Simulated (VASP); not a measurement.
# ErSb (F-43m) in VASP: a series of runs

ErSb is run at these levels: PBEsol; tasks: single point.

Everything below comes from runs of VASP 6.6.1. Logs are shortened: lines on timing, memory, paths and dates and some standing lists are left out, and cuts for length are marked.

## 1. The cell of the first run

Symmetry: F-43m, No. 216, cubic system. The conventional cell has a = 6.847 Å, b = 6.847 Å, c = 6.847 Å, α = 90.00°, β = 90.00°, γ = 90.00°. Er (site symmetry -43m) has 4 Sb at 2.97 Å within 3.9 Å. Sb (site symmetry -43m) has 4 Er at 2.97 Å within 3.9 Å.

## 2. Single point, PBEsol, collinear spin, ferromagnetic start (volume scaled by 0.980)

INCAR

```
PREC = Accurate
ENCUT = 520
EDIFF = 1E-6
ISMEAR = 0
SIGMA = 0.05
LREAL = F
LASPH = T
NELM = 150
ALGO = Normal
ISIF = 2
LWAVE = F
LCHARG = F
ISPIN = 2
MAGMOM = 2.93 0
LORBIT = 11
LMAXMIX = 6
GGA = PS
NBANDS = 24
```

KPOINTS

```
Automatic mesh
0
Gamma
  8 8 8
```

POSCAR

```
ErSb
1.0
    0.0000000000      3.4237388505      3.4237388505
    3.4237388505      0.0000000000      3.4237388505
    3.4237388505      3.4237388505      0.0000000000
Er Sb
1 1
Direct
    0.0000000000      0.0000000000      0.0000000000
    0.2500000000      0.2500000000      0.2500000000
```

Potentials or basis: VASP PAW PBE potentials, release 64 (Er, Sb).

Command:

```
cat potpaw_PBE.64/Er/POTCAR potpaw_PBE.64/Sb/POTCAR > POTCAR
mpirun -np 1 vasp_std > vasp.out
```

OUTCAR:

```text
PREC = Accurate
   ENCUT = 520
   EDIFF = 1E-6
   ISMEAR = 0
   LREAL = F
   LASPH = T
   NELM = 150
   ISIF = 2
   ISPIN = 2
   LORBIT = 11
   GGA = PS

 ion  position               nearest neighbor table
   1  0.000  0.000  0.000-   2 2.97   2 2.97   2 2.97   2 2.97
   2  0.250  0.250  0.250-   1 2.97   1 2.97   1 2.97   1 2.97

  LATTYP: Found a face centered cubic cell.
 ALAT       =     6.8474777010

  Lattice vectors:

 A1 = (   0.0000000000,   3.4237388505,   3.4237388505)
 A2 = (   3.4237388505,   0.0000000000,   3.4237388505)
 A3 = (   3.4237388505,   3.4237388505,   0.0000000000)

Analysis of symmetry for initial positions (statically):
=====================================================================
 Subroutine PRICEL returns:
 Original cell was already a primitive cell.

 Routine SETGRP: Setting up the symmetry group for a
 face centered cubic supercell.

 Subroutine GETGRP returns: Found 24 space group operations
 (whereof 24 operations were pure point group operations)
 out of a pool of 48 trial point group operations.

The static configuration has the point symmetry T_d .

Analysis of symmetry for dynamics (positions and initial velocities):
=====================================================================
 Subroutine PRICEL returns:
 Original cell was already a primitive cell.

 Routine SETGRP: Setting up the symmetry group for a
 face centered cubic supercell.

 Subroutine GETGRP returns: Found 24 space group operations
 (whereof 24 operations were pure point group operations)
 out of a pool of 48 trial point group operations.

The dynamic configuration has the point symmetry T_d .

Analysis of structural, dynamic, and magnetic symmetry:
=====================================================================
 Subroutine PRICEL returns:
 Original cell was already a primitive cell.

 Routine SETGRP: Setting up the symmetry group for a
 face centered cubic supercell.

 Subroutine GETGRP returns: Found 24 space group operations
 (whereof 24 operations were pure point group operations)
 out of a pool of 48 trial point group operations.

The overall configuration has the point symmetry T_d .

 Subroutine INISYM returns: Found 24 space group operations
 (whereof 24 operations are pure point group operations),
 and found     1 'primitive' translations

----------------------------------------------------------------------------------------

                                     Primitive cell

  volume of cell :      80.2660

  direct lattice vectors                    reciprocal lattice vectors
     0.000000000  3.423738850  3.423738850    -0.146039176  0.146039176  0.146039176
     3.423738850  0.000000000  3.423738850     0.146039176 -0.146039176  0.146039176
     3.423738850  3.423738850  0.000000000     0.146039176  0.146039176 -0.146039176

  length of vectors
     4.841897916  4.841897916  4.841897916     0.252947272  0.252947272  0.252947272

  position of ions in fractional coordinates (direct lattice)
     0.000000000  0.000000000  0.000000000
     0.250000000  0.250000000  0.250000000

  ion indices of the primitive-cell ions
   primitive index   ion index
                 1           1
                 2           2

----------------------------------------------------------------------------------------

 KPOINTS: Automatic mesh

Automatic generation of k-mesh.
 Grid dimensions read from file:
 generate k-points for:    8    8    8

 Generating k-lattice:

  Cartesian coordinates                     Fractional coordinates (reciprocal lattice)
    -0.018254897  0.018254897  0.018254897     0.125000000  0.000000000  0.000000000
     0.018254897 -0.018254897  0.018254897     0.000000000  0.125000000  0.000000000
     0.018254897  0.018254897 -0.018254897     0.000000000  0.000000000  0.125000000

  Length of vectors
     0.031618409  0.031618409  0.031618409

  Shift w.r.t. Gamma in fractional coordinates (k-lattice)
     0.000000000  0.000000000  0.000000000

 Subroutine IBZKPT returns following result:
 ===========================================

 Found     29 irreducible k-points:

 Following reciprocal coordinates:
            Coordinates               Weight
  0.000000  0.000000  0.000000      1.000000
  0.125000  0.000000  0.000000      8.000000
  0.250000  0.000000  0.000000      8.000000
  0.375000  0.000000  0.000000      8.000000
  0.500000  0.000000  0.000000      4.000000
  0.125000  0.125000  0.000000      6.000000
[... 16 lines left out ...]
  0.500000  0.250000  0.125000     48.000000
 -0.375000  0.250000  0.125000     24.000000
 [... further k-points ...]
   k-points           NKPTS =     29   k-points in BZ     NKDIM =     29   number of bands    NBANDS=     24
   number of dos      NEDOS =    301   number of ions     NIONS =      2
   total plane-waves  NPLWV =  46656
   dimension x,y,z NGX =    36 NGY =   36 NGZ =   36
   dimension x,y,z NGXF=    72 NGYF=   72 NGZF=   72
   ions per type =               1   1
   NGX,Y,Z   is equivalent  to a cutoff of  12.36, 12.36, 12.36 a.u.
   NGXF,Y,Z  is equivalent  to a cutoff of  24.72, 24.72, 24.72 a.u.
 SYSTEM =  unknown system
   PREC   = accura    normal or accurate (medium, high low for compatibility)
   ISTART =      0    job   : 0-new  1-cont  2-samecut
   ICHARG =      2    charge: 1-file 2-atom 10-const
   ISPIN  =      2    spin polarized calculation?
   LNONCOLLINEAR =      F non collinear calculations
   LSORBIT =      F    spin-orbit coupling
   LASPH  =      T    aspherical Exc in radial PAW
   ENCUT  =  520.0 eV  38.22 Ry    6.18 a.u.   9.00  9.00  9.00*2*pi/ulx,y,z
   NELM   =    150;   NELMIN=  2; NELMDL= -5     # of ELM steps
   EDIFF  = 0.1E-05   stopping-criterion for ELM
   LREAL  =      F    real-space projection
   EDIFFG = 0.1E-04   stopping-criterion for IOM
   NSW    =      0    number of steps for IOM
   IBRION =     -1    ionic relax: 0-MD 1-quasi-New 2-CG
   NFREE  =      0    steps in history (QN), initial steepest desc. (CG)
   ISIF   =      2    stress and relaxation
   ISYM   =      2    0-nonsym 1-usesym 2-fastsym
   POTIM  = 0.5000    time-step for ionic-motion
   TEBEG  =    0.0;   TEEND  =   0.0 temperature during run
   PSTRESS=    0.0 pullay stress
   NELECT =      27.0000    total number of electrons
   NUPDOWN=      -1.0000    fix difference up-down
   EMIN   =  10.00;   EMAX   =-10.00  energy-range for DOS
   EFERMI =   0.00;   METHOD = LEGACY
   ISMEAR =     0;   SIGMA  =   0.05  broadening in eV -4-tet -1-fermi 0-gaus
   EFERMI_NEDOS =   21; number of points for ismear=-14 and -15
   IALGO  =     38    algorithm
   IMIX   =      4    mixing-type and parameters
     AMIX     =   0.40;   BMIX     =  1.00
     AMIX_MAG =   1.60;   BMIX_MAG =  1.00
  volume/ion in A,a.u.               =      40.13       270.83
  Fermi-wavevector in a.u.,A,eV,Ry     =   1.138550  2.151548 17.637180  1.296296
  Thomas-Fermi vector in A             =   2.275254
   LORBIT       =     11    0 simple, 1 ext, 2 COOP (PROOUT), +10 PAW based schemes
   GGA     = PS    functional components
   LHFCALC =     F    Hartree Fock is set to
   AEXX    =    0.0000 exact exchange contribution
   IVDW    =     0    specifies the selected vdW correction
   LEPSILON=     F    determine dielectric tensor
   LRPA    =     F    only Hartree local field effects (RPA)
 spin polarized calculation
 Gauss-broadening in eV      SIGMA  =   0.05
  energy-cutoff  :      520.00
  volume of cell :       80.27
 maximum number of plane-waves:      2200
   NGX = 17   NGY = 17   NGZ = 17

 number of electron      27.0000022 magnetization       2.9995401

 Free energy of the ion-electron system (eV)
  ---------------------------------------------------
  ext. energy  EPLUGINS =         0.00000000
  ---------------------------------------------------
  free energy    TOTEN  =       -10.64443754 eV

  energy without entropy =      -10.64441285  energy(sigma->0) =      -10.64442520

 E-fermi :   1.4705     XC(G=0):  -8.5112

 val. band max:        1.3749124799   @ k =   0.5000   0.5000   0.0000
 cond. band min:       1.5935115367   @ k =   0.5000   0.5000   0.0000
 fundamental gap:      0.2185990568
 Fermi energy:         1.4705225211

 spin component 1

 k-point     1 :       0.0000    0.0000    0.0000
  band No.  band energies     occupation
      1     -47.8525      1.00000
      2     -21.8445      1.00000
      3     -21.8445      1.00000
      4     -21.8445      1.00000
      5      -6.9006      1.00000
      6      -1.3360      1.00000
[... 16 lines left out ...]
     23       9.0517      0.00000
     24       9.0517      0.00000

 k-point     2 :       0.1250    0.0000    0.0000
  band No.  band energies     occupation
      1     -47.8524      1.00000
      2     -21.8496      1.00000
      3     -21.8452      1.00000
      4     -21.8452      1.00000
      5      -6.8145      1.00000
      6      -1.3394      1.00000
[... 16 lines left out ...]
     23       9.0081      0.00000
     24       9.0081      0.00000

 k-point     3 :       0.2500    0.0000    0.0000
  band No.  band energies     occupation
      1     -47.8522      1.00000
      2     -21.8621      1.00000
      3     -21.8471      1.00000
      4     -21.8471      1.00000
      5      -6.5955      1.00000
      6      -1.3469      1.00000
[... 16 lines left out ...]
     23       9.6343      0.00000
     24       9.6343      0.00000
[... 514 lines left out ...]
 k-point    23 :       0.5000    0.2500    0.1250
  band No.  band energies     occupation
      1     -47.8519      1.00000
      2     -21.8737      1.00000
      3     -21.8562      1.00000
      4     -21.8512      1.00000
      5      -6.2277      1.00000
      6      -1.3627      1.00000
[... 16 lines left out ...]
     23      10.0190      0.00000
     24      11.0823      0.00000

 k-point    24 :      -0.3750    0.2500    0.1250
  band No.  band energies     occupation
      1     -47.8518      1.00000
      2     -21.8768      1.00000
      3     -21.8573      1.00000
      4     -21.8522      1.00000
      5      -6.1421      1.00000
      6      -1.3674      1.00000
[... 16 lines left out ...]
     23      10.2023      0.00000
     24      11.3164      0.00000

 [... further k-points ...]

 spin component 2

 k-point     1 :       0.0000    0.0000    0.0000
  band No.  band energies     occupation
      1     -46.6830      1.00000
      2     -21.0059      1.00000
      3     -21.0058      1.00000
      4     -21.0058      1.00000
      5      -6.7123      1.00000
      6       0.6027      1.00000
[... 16 lines left out ...]
     23       9.3427      0.00000
     24       9.3427      0.00000

 k-point     2 :       0.1250    0.0000    0.0000
  band No.  band energies     occupation
      1     -46.6829      1.00000
      2     -21.0117      1.00000
      3     -21.0067      1.00000
      4     -21.0067      1.00000
      5      -6.6248      1.00000
      6       0.5923      1.00000
[... 16 lines left out ...]
     23       9.2506      0.00000
     24       9.2506      0.00000

 k-point     3 :       0.2500    0.0000    0.0000
  band No.  band energies     occupation
      1     -46.6826      1.00000
      2     -21.0259      1.00000
      3     -21.0088      1.00000
      4     -21.0088      1.00000
      5      -6.4024      1.00000
      6       0.1422      1.00000
[... 16 lines left out ...]
     23       9.8552      0.00000
     24       9.8552      0.00000
[... 514 lines left out ...]
 k-point    23 :       0.5000    0.2500    0.1250
  band No.  band energies     occupation
      1     -46.6823      1.00000
      2     -21.0391      1.00000
      3     -21.0191      1.00000
      4     -21.0134      1.00000
      5      -6.0295      1.00000
      6      -0.1782      1.00000
[... 16 lines left out ...]
     23      10.3212      0.00000
     24      11.3034      0.00000

 k-point    24 :      -0.3750    0.2500    0.1250
  band No.  band energies     occupation
      1     -46.6822      1.00000
      2     -21.0426      1.00000
      3     -21.0204      1.00000
      4     -21.0146      1.00000
      5      -5.9429      1.00000
      6      -0.1963      1.00000
[... 16 lines left out ...]
     23      10.4885      0.00000
     24      11.5262      0.00000

 [... further k-points ...]

------------------------ aborting loop because EDIFF is reached ----------------------------------------

  FORCE on cell =-STRESS in cart. coord.  units (eV):
  Direction    XX          YY          ZZ          XY          YZ          ZX
  --------------------------------------------------------------------------------------
  -------------------------------------------------------------------------------------
  Total        0.3277948      0.3277948      0.3277948     -0.0000000     -0.0000000      0.0000000
  in kB        6.5430578      6.5430578      6.5430578     -0.0000000     -0.0000000      0.0000000
  external PRESSURE =       6.5430578 kB  Pullay stress =       0.0000000 kB

 VOLUME and BASIS-vectors are now :
 -----------------------------------------------------------------------------
  energy-cutoff  :      520.00
  volume of cell :       80.27
      direct lattice vectors                 reciprocal lattice vectors
     0.000000000  3.423738850  3.423738850    -0.146039176  0.146039176  0.146039176
     3.423738850  0.000000000  3.423738850     0.146039176 -0.146039176  0.146039176
     3.423738850  3.423738850  0.000000000     0.146039176  0.146039176 -0.146039176

 POSITION                                       TOTAL-FORCE (eV/Angst)
 -----------------------------------------------------------------------------------
      0.00000      0.00000      0.00000         0.000000      0.000000      0.000000
      1.71187      1.71187      1.71187        -0.000000     -0.000000     -0.000000
 -----------------------------------------------------------------------------------
    total drift:                               -0.000000     -0.000000     -0.000000

  FREE ENERGIE OF THE ION-ELECTRON SYSTEM (eV)
  ---------------------------------------------------
  free  energy   TOTEN  =       -10.6444375434 eV

  energy  without entropy=      -10.6444128527  energy(sigma->0) =      -10.64442520

 total charge

# of ion       s       p       d       f       tot
--------------------------------------------------
    1        2.097   5.767   0.397  11.280  19.541
    2        1.133   1.443   0.005   0.000   2.582
--------------------------------------------------
tot          3.230   7.210   0.402  11.280  22.123

 magnetization (x)

# of ion       s       p       d       f       tot
--------------------------------------------------
    1        0.004  -0.009   0.058   2.576   2.629
    2       -0.001   0.120   0.001   0.000   0.120
--------------------------------------------------
tot          0.002   0.111   0.059   2.576   2.749
```

Wall time 2.1 min (1 thread of Intel Xeon 6975P-C (Granite Rapids), shared host); peak memory 0.31 GiB.

Results:

```
Free energy                                           : -10.6444 eV
Pressure                                              : 0.7 GPa
Band gap on the k mesh                                : 0.22 eV, direct
Net moment                                            : 3.00 μB per cell
Site moments                                          : Er +2.63; Sb +0.12 μB
Valence electrons inside the program's atomic spheres : Er 19.54; Sb 2.58
```

Levels at points of the mesh, in eV from the valence-band top:
Spin up:
| k point | band 13 | band 14 | band 15 | band 16 | band 17 | band 18 |
| --- | --- | --- | --- | --- | --- | --- |
| (0.00, 0.00, 0.00) | -0.44 | -0.44 | -0.44 | 2.79 | 3.44 | 3.44 |
| (0.50, 0.00, 0.00) | -1.80 | -0.23 | -0.23 | 3.11 | 3.69 | 3.69 |
| (0.50, 0.50, 0.00) | -1.82 | 0.00 | 0.00 | 1.62 | 2.81 | 4.24 |
Spin down:
| k point | band 10 | band 11 | band 12 | band 13 | band 14 | band 15 |
| --- | --- | --- | --- | --- | --- | --- |
| (0.00, 0.00, 0.00) | -0.05 | -0.05 | -0.05 | 0.24 | 0.25 | 0.25 |
| (0.50, 0.00, 0.00) | -0.42 | -0.05 | -0.05 | 0.25 | 0.34 | 0.34 |
| (0.50, 0.50, 0.00) | -0.39 | -0.06 | -0.06 | 0.22 | 0.53 | 0.53 |

Caveat: the magnetic or orbital state may not be the lowest; the PAW data sets were made with another functional, which shifts forces and pressure a little; spin-orbit coupling is left out, which moves the levels of the heavy elements; without U or exact exchange the f levels are misplaced, which can shift volumes.

## 3. Single point, PBEsol, collinear spin, ferromagnetic start (volume scaled by 1.020)

INCAR

```
  PREC = Accurate
  ENCUT = 520
  EDIFF = 1E-6
  ISMEAR = 0
  SIGMA = 0.05
  LREAL = F
  LASPH = T
  NELM = 150
  ALGO = Normal
  ISIF = 2
  LWAVE = F
  LCHARG = F
  ISPIN = 2
  MAGMOM = 2.93 0
  LORBIT = 11
  LMAXMIX = 6
  GGA = PS
  NBANDS = 24
```

KPOINTS is that of step 2.

POSCAR

```
ErSb
1.0
    0.0000000000      3.4697005612      3.4697005612
    3.4697005612      0.0000000000      3.4697005612
    3.4697005612      3.4697005612      0.0000000000
Er Sb
1 1
Direct
    0.0000000000      0.0000000000      0.0000000000
    0.2500000000      0.2500000000      0.2500000000
```

Potentials or basis: VASP PAW PBE potentials, release 64 (Er, Sb).

Command:

```
cat potpaw_PBE.64/Er/POTCAR potpaw_PBE.64/Sb/POTCAR > POTCAR
mpirun -np 1 vasp_std > vasp.out
```

It took 2.8 min on 1 thread of Intel Xeon 6975P-C (Granite Rapids), shared host; peak memory 0.3 GiB.

Results (log left out):

* Free energy: -10.6457 eV
* Pressure: -0.6 GPa
* Band gap on the k mesh: 0.22 eV, indirect (least direct gap 0.23 eV)
* Net moment: 3.00 μB per cell
* Site moments: Er +2.62; Sb +0.12 μB
* Valence electrons inside the program's atomic spheres: Er 19.52; Sb 2.56

Levels at points of the mesh, in eV from the valence-band top:
Spin up:
```
           k point  band 13  band 14  band 15  band 16  band 17  band 18
(0.00, 0.00, 0.00)    -0.39    -0.39    -0.39     2.65     3.43     3.43
(0.50, 0.00, 0.00)    -1.76    -0.20    -0.20     3.07     3.66     3.66
(0.50, 0.50, 0.00)    -1.78    -0.01    -0.01     1.68     2.77     4.20
```
Spin down:
```csv
k point,band 9,band 10,band 11,band 12,band 13,band 14,band 15,band 16
"(0.00, 0.00, 0.00)",-0.57,-0.02,-0.02,-0.02,0.25,0.25,0.25,2.77
"(0.50, 0.00, 0.00)",-0.47,-0.41,-0.02,-0.02,0.25,0.34,0.34,3.31
"(0.50, 0.50, 0.00)",-0.41,-0.38,-0.04,-0.04,0.22,0.51,0.51,1.84
```

Caveat: the magnetic or orbital state may not be the lowest; the PAW data sets were made with another functional, which shifts forces and pressure a little; spin-orbit coupling is left out, which moves the levels of the heavy elements; without U or exact exchange the f levels are misplaced, which can shift volumes. The state reached can hang on the start; a lower one may exist.
